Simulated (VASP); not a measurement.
```xyz
3
Lattice="1.5483 -2.6817 0.0000 1.5483 2.6817 0.0000 0.0000 0.0000 3.3910" Properties=species:S:1:pos:R:3 pbc="T T T"
Al     3.0965     0.0000     3.3910
B      1.5483     0.8939     1.6955
B      1.5483    -0.8939     1.6955
```

Method: PBE GGA, VASP's PBE PAW potentials (set 64) (plane waves; VASP). Run with 600 eV cut-off, 12×12×8 Γ-centred mesh, first-order Methfessel-Paxton smearing of 0.10 eV, potentials Al B.

Task: Give the stress tensor in GPa (positive for a compressed cell).

Result: 
```
-16.73    0.00    0.00
  0.00  -16.73    0.00
  0.00    0.00   -9.42
```
The pressure is its mean diagonal, -14.29 GPa.

The compound is AlB2 in the AlB2 type structure. This cell was strained or had an atom moved on purpose. The electron count is odd and the run is not spin-polarised, which forces a metal.
